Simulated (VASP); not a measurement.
# MnSe with optB86b-vdW + U: from relaxation to properties, part 5 of 10

What structure does MnSe take at this level, and what are its properties? The start is a cell from a database of measured crystal structures.

VASP 6.6.1, plane waves and PAW; the level of theory is named at each step.

Still holding for the runs below: The magnetic order is the lowest of the few collinear ones that converged above; longer or canted patterns were not tried. The cell is doubled for it, so bands and modes from the zone boundary of the chemical cell fold onto Γ and the labels are those of the larger cell.

So far, gap on the k-mesh (eV): step 2 (magnetic order: ferromagnetic) 0.664; step 3 (magnetic order: antiferromagnetic, q = (0, 0, 1/2)) 1.79; step 4 (magnetic order: antiferromagnetic, q = (1/2, 1/2, 0)) 0.946.

The database entry behind the starting cell differs from later determinations by our own check (about 0.4 % short), so it need not match the best structure at ambient conditions.

## 7. Second relaxation

Level of this step: optB86b-vdW, DFT+U (Mn d 5 eV), spin-polarised from an antiferromagnetic start; plane waves and PAW (Mn_pv, Se) (VASP).

A relaxation keeps the plane waves of the cell it began with, so it is repeated from the new cell, on a basis made for it.

Contents of INCAR:

```
SYSTEM = MnSe
PREC = Accurate
ENCUT = 400
EDIFF = 1E-06
NELM = 100
ISMEAR = 0
SIGMA = 0.05
LREAL = .FALSE.
ALGO = Normal
GGA = MK
AGGAC = 0
LUSE_VDW = .TRUE.
PARAM1 = 0.1234
PARAM2 = 1
LASPH = .TRUE.
NBANDS = 27
ISPIN = 2
MAGMOM = 4.55 -4.55 0 0
LDAU = .TRUE.
LDAUTYPE = 2
LDAUL = 2 -1
LDAUU = 5 0
LDAUJ = 0 0
LDAUPRINT = 1
LMAXMIX = 4
LORBIT = 11
LWAVE = .FALSE.
LCHARG = .FALSE.
KPAR = 4
IBRION = 2
NSW = 60
ISIF = 3
EDIFFG = -0.01
```

Contents of POSCAR:

```
MnSe
1.0
    0.0000000000      2.7462933315      2.7462933315
    2.7462933315      0.0000000000      2.7462933315
    5.4877001748      5.4877001748      0.0048864881
Mn Se
2 2
Direct
    0.0000000000      0.0000000000      0.0000000000
    0.0000000000      0.0000000000      0.5000000000
    0.5000000000      0.5000000000      0.2500000000
    0.5000000000      0.5000000000      0.7500000000
```

Contents of KPOINTS:

```
Automatic mesh
0
Gamma
6 6 6
0 0 0
```

The projector-augmented-wave data sets are Mn_pv and Se (PBE family, release 64).

On the command line:

```
> mpirun -np 4 vasp_std
```

Output:

```text
[... set-up lines as in an earlier step ...]
 entering main loop
       N       E                     dE             d eps       ncg     rms          rms(c)
DAV:   1     0.329422831307E+03    0.32942E+03   -0.18511E+04  3928   0.121E+03
DAV:   2     0.110829917151E+02   -0.31834E+03   -0.30810E+03  3510   0.359E+02
DAV:   3    -0.117074220421E+02   -0.22790E+02   -0.22409E+02  4095   0.987E+01
DAV:   4    -0.122737328595E+02   -0.56631E+00   -0.56498E+00  3972   0.154E+01
DAV:   5    -0.122805558797E+02   -0.68230E-02   -0.68221E-02  4030   0.204E+00    0.120E+01
DAV:   6    -0.129329596885E+02   -0.65240E+00   -0.14393E+01  3486   0.429E+01    0.133E+01
DAV:   7    -0.140238243014E+02   -0.10909E+01   -0.31014E+00  3831   0.112E+01    0.746E+00
DAV:   8    -0.139757755133E+02    0.48049E-01   -0.26380E-01  3837   0.421E+00    0.449E+00
DAV:   9    -0.140547429502E+02   -0.78967E-01   -0.52753E-02  3724   0.247E+00    0.520E-01
DAV:  10    -0.140592547184E+02   -0.45118E-02   -0.11300E-02  4113   0.128E+00    0.222E-01
DAV:  11    -0.140596502259E+02   -0.39551E-03   -0.14024E-03  4092   0.280E-01    0.115E-01
DAV:  12    -0.140597817305E+02   -0.13150E-03   -0.17238E-04  4212   0.981E-02    0.570E-02
DAV:  13    -0.140598197645E+02   -0.38034E-04   -0.40574E-05  3616   0.479E-02    0.214E-02
DAV:  14    -0.140598240247E+02   -0.42603E-05   -0.42113E-06  3437   0.181E-02    0.672E-03
DAV:  15    -0.140598255269E+02   -0.15022E-05   -0.39514E-06  3903   0.115E-02    0.234E-03
DAV:  16    -0.140598270535E+02   -0.15266E-05   -0.32059E-07  1929   0.480E-03    0.190E-03
DAV:  17    -0.140598270897E+02   -0.36177E-07   -0.82458E-08  1917   0.176E-03
   1 F= -.14059827E+02 E0= -.14059827E+02  d E =-.140598E+02  mag=     0.0000
 curvature:   0.00 expect dE= 0.000E+00 dE for cont linesearch  0.000E+00
 trial: gam= 0.00000 g(F)=  0.887E-59 g(S)=  0.721E-04 ort = 0.000E+00 (trialstep = 0.100E+01)
 search vector abs. value=  0.721E-04
 reached required accuracy - stopping structural energy minimisation
```

Run time: 91 s. Hardware: 4 MPI ranks of AMD EPYC 7R43, shared host; peak memory 1.9 GiB.

From OUTCAR (step 7):

```text
   ENCUT  =  400.0 eV  29.40 Ry    5.42 a.u.   6.33  6.33 12.66*2*pi/ulx,y,z

   NELECT =      38.0000    total number of electrons

atom =   1  type =  1  l = 2

 onsite density matrix

spin component  1

  0.9371 -0.0000 -0.0006 -0.0000  0.0000
 -0.0000  0.9371 -0.0003  0.0000  0.0005
 -0.0006 -0.0003  0.9539 -0.0003  0.0000
 -0.0000  0.0000 -0.0003  0.9371 -0.0005
  0.0000  0.0005  0.0000 -0.0005  0.9539

spin component  2

 occupancies and eigenvectors

  o =  0.0129  v =  0.0000  0.0000  0.0000  0.0000  0.0000 -0.8164 -0.4087  0.0119 -0.4078 -0.0000      0.0000  0.0000  0.0000  0.0000  0.0000  0.0000  0.0000  0.0000  0.0000  0.0000
  o =  0.0129  v =  0.0000  0.0000  0.0000  0.0000  0.0000 -0.0005  0.7068  0.0000 -0.7073  0.0119      0.0000  0.0000  0.0000  0.0000  0.0000  0.0000  0.0000  0.0000  0.0000  0.0000
  o =  0.0129  v =  0.0000  0.0000  0.0000  0.0000  0.0000 -0.5774  0.5774 -0.0000  0.5774 -0.0000      0.0000  0.0000  0.0000  0.0000  0.0000  0.0000  0.0000  0.0000  0.0000  0.0000
  o =  0.0778  v =  0.0000  0.0000  0.0000  0.0000  0.0000 -0.0000  0.0084 -0.0000 -0.0084 -0.9999      0.0000  0.0000  0.0000  0.0000  0.0000  0.0000  0.0000  0.0000  0.0000  0.0000
  o =  0.0778  v =  0.0000  0.0000  0.0000  0.0000  0.0000  0.0097  0.0049  0.9999  0.0049 -0.0000      0.0000  0.0000  0.0000  0.0000  0.0000  0.0000  0.0000  0.0000  0.0000  0.0000
  o =  0.9370  v =  0.8158  0.4079  0.0416  0.4079  0.0000  0.0000  0.0000  0.0000  0.0000  0.0000      0.0000  0.0000  0.0000  0.0000  0.0000  0.0000  0.0000  0.0000  0.0000  0.0000
  o =  0.9370  v =  0.0000  0.7065  0.0000 -0.7065 -0.0416  0.0000  0.0000  0.0000  0.0000  0.0000      0.0000  0.0000  0.0000  0.0000  0.0000  0.0000  0.0000  0.0000  0.0000  0.0000
  o =  0.9371  v =  0.5774 -0.5774 -0.0000 -0.5774  0.0000  0.0000  0.0000  0.0000  0.0000  0.0000      0.0000  0.0000  0.0000  0.0000  0.0000  0.0000  0.0000  0.0000  0.0000  0.0000
  o =  0.9540  v =  0.0000  0.0294  0.0000 -0.0294  0.9991  0.0000  0.0000  0.0000  0.0000  0.0000      0.0000  0.0000  0.0000  0.0000  0.0000  0.0000  0.0000  0.0000  0.0000  0.0000
  o =  0.9540  v = -0.0339 -0.0170  0.9991 -0.0170 -0.0000  0.0000  0.0000  0.0000  0.0000  0.0000      0.0000  0.0000  0.0000  0.0000  0.0000  0.0000  0.0000  0.0000  0.0000  0.0000

atom =   2  type =  1  l = 2

 onsite density matrix

spin component  1

  0.0129 -0.0000  0.0006 -0.0000 -0.0000
 -0.0000  0.0129  0.0003  0.0000 -0.0005
  0.0006  0.0003  0.0778  0.0003  0.0000
 -0.0000  0.0000  0.0003  0.0129  0.0005
 -0.0000 -0.0005  0.0000  0.0005  0.0778

spin component  2

  0.9371 -0.0000 -0.0006 -0.0000  0.0000
 -0.0000  0.9371 -0.0003  0.0000  0.0005
 -0.0006 -0.0003  0.9539 -0.0003 -0.0000
 -0.0000  0.0000 -0.0003  0.9371 -0.0005
  0.0000  0.0005 -0.0000 -0.0005  0.9539

 occupancies and eigenvectors

  o =  0.0129  v = -0.8164 -0.4092  0.0119 -0.4073 -0.0000  0.0000  0.0000  0.0000  0.0000  0.0000      0.0000  0.0000  0.0000  0.0000  0.0000  0.0000  0.0000  0.0000  0.0000  0.0000
  o =  0.0129  v =  0.0011 -0.7065 -0.0000  0.7076 -0.0119  0.0000  0.0000  0.0000  0.0000  0.0000      0.0000  0.0000  0.0000  0.0000  0.0000  0.0000  0.0000  0.0000  0.0000  0.0000
  o =  0.0129  v =  0.5774 -0.5774  0.0000 -0.5774  0.0000  0.0000  0.0000  0.0000  0.0000  0.0000      0.0000  0.0000  0.0000  0.0000  0.0000  0.0000  0.0000  0.0000  0.0000  0.0000
  o =  0.0778  v =  0.0000  0.0084  0.0000 -0.0084 -0.9999  0.0000  0.0000  0.0000  0.0000  0.0000      0.0000  0.0000  0.0000  0.0000  0.0000  0.0000  0.0000  0.0000  0.0000  0.0000
  o =  0.0778  v = -0.0097 -0.0049 -0.9999 -0.0049 -0.0000  0.0000  0.0000  0.0000  0.0000  0.0000      0.0000  0.0000  0.0000  0.0000  0.0000  0.0000  0.0000  0.0000  0.0000  0.0000
  o =  0.9370  v =  0.0000  0.0000  0.0000  0.0000  0.0000  0.8158  0.4079  0.0416  0.4079  0.0000      0.0000  0.0000  0.0000  0.0000  0.0000  0.0000  0.0000  0.0000  0.0000  0.0000
  o =  0.9370  v =  0.0000  0.0000  0.0000  0.0000  0.0000  0.0000  0.7065  0.0000 -0.7065 -0.0416      0.0000  0.0000  0.0000  0.0000  0.0000  0.0000  0.0000  0.0000  0.0000  0.0000
  o =  0.9371  v =  0.0000  0.0000  0.0000  0.0000  0.0000 -0.5774  0.5774  0.0000  0.5774 -0.0000      0.0000  0.0000  0.0000  0.0000  0.0000  0.0000  0.0000  0.0000  0.0000  0.0000
  o =  0.9540  v =  0.0000  0.0000  0.0000  0.0000  0.0000  0.0000  0.0294 -0.0000 -0.0294  0.9991      0.0000  0.0000  0.0000  0.0000  0.0000  0.0000  0.0000  0.0000  0.0000  0.0000
  o =  0.9540  v =  0.0000  0.0000  0.0000  0.0000  0.0000  0.0339  0.0170 -0.9991  0.0170 -0.0000      0.0000  0.0000  0.0000  0.0000  0.0000  0.0000  0.0000  0.0000  0.0000  0.0000

 E-fermi :   4.8288

 spin component 1
 k-point     1 :       0.0000    0.0000    0.0000
  band No.  band energies     occupation
    ...
     15       3.8182      1.00000
     16       3.8182      1.00000
     17       4.1603      1.00000
     18       4.1603      1.00000
     19       4.1740      1.00000
     20       6.7534      0.00000
     21       7.8497      0.00000
     22       7.8497      0.00000
     23       7.8739      0.00000
     24       8.1618      0.00000
    ...

 k-point     2 :       0.1667    0.0000   -0.0000
  band No.  band energies     occupation
    ...
     15       2.4571      1.00000
     16       2.8025      1.00000
     17       3.3103      1.00000
     18       4.2832      1.00000
     19       4.2918      1.00000
     20       7.5197      0.00000
     21       7.6680      0.00000
     22       8.1106      0.00000
     23       8.2779      0.00000
     24       8.2780      0.00000
    ...

Total vdW correction in eV:      6.8856518

  Total        0.0050986      0.0050986      0.0050986     -0.0313694      0.0313694      0.0313694
  in kB        0.0987277      0.0987277      0.0987277     -0.6074300      0.6074300      0.6074300
  external PRESSURE =       0.0987277 kB  Pullay stress =       0.0000000 kB

 POSITION                                       TOTAL-FORCE (eV/Angst)
 -----------------------------------------------------------------------------------
      0.00000      0.00000      0.00000         0.000000      0.000000     -0.000000
      2.74385      2.74385      0.00244        -0.000000     -0.000000     -0.000000
      2.74507      2.74507      2.74751         0.000000      0.000000      0.000000
      5.48892      5.48892      2.74996        -0.000000     -0.000000     -0.000000
 -----------------------------------------------------------------------------------
    total drift:                                0.000000      0.000000      0.000000

  FREE ENERGIE OF THE ION-ELECTRON SYSTEM (eV)
  ---------------------------------------------------
  free  energy   TOTEN  =       -14.0598270897 eV

  energy  without entropy=      -14.0598270897  energy(sigma->0) =      -14.05982709

Total vdW correction in eV:      6.8856636

 magnetization (x)
# of ion       s       p       d       tot
------------------------------------------
    1        0.027   0.021   4.514   4.562
    2       -0.027  -0.021  -4.514  -4.562
    3        0.000   0.000   0.000   0.000
    4        0.000   0.000   0.000   0.000
--------------------------------------------------
tot          0.000   0.000  -0.000  -0.000

[... 4 parts as in an earlier step ...]

[... 14 further parts left out ...]
```

CONTCAR:

```
MnSe
   1.00000000000000
     0.0000000000000000    2.7462933315000000    2.7462933315000000
     2.7462933315000000    0.0000000000000000    2.7462933315000000
     5.4877001747999996    5.4877001747999996    0.0048864881000000
  Mn              Se
     2     2
Direct
     0.0000000000000000    0.0000000000000000    0.0000000000000000
     0.0000000000000000    0.0000000000000000    0.5000000000000000
     0.5000000000000000    0.5000000000000000    0.2500000000000000
     0.5000000000000000    0.5000000000000000    0.7500000000000000
```

Little changed from the start: no atom moved by 0.005 Å and no cell edge by 0.1 %.

Numbers from this step:

```yaml
free_energy_toten: -14.06 eV
pressure: 0.009873 GPa
scf_cycles_over_all_ionic_steps: 17
```

It ends with forces that vanish by symmetry and a pressure of 0.01 GPa. The volume moved by under 0.01 %: the run met its threshold at the first step.

(Continued in part 6 of 10.)

[Lines on the potential files, build, host, timing and source positions are cut from VASP's logs without a mark.]

[Logs are printed without paths, hosts, clocks, repeated set-up lines and the standing remarks that a program may print on its own settings, such as how far it seeks lower states.]

[Hosts, paths, dates, database ids (printed as entryN), source tags and the programs' standing remarks are cut or masked in the printed files.]

[A measured line is paired with the nearest computed mode of its activity, which favours agreement.]

[In band tables of VASP the shares of atoms and orbitals are scaled to a sum of 1 inside the atoms' spheres.]
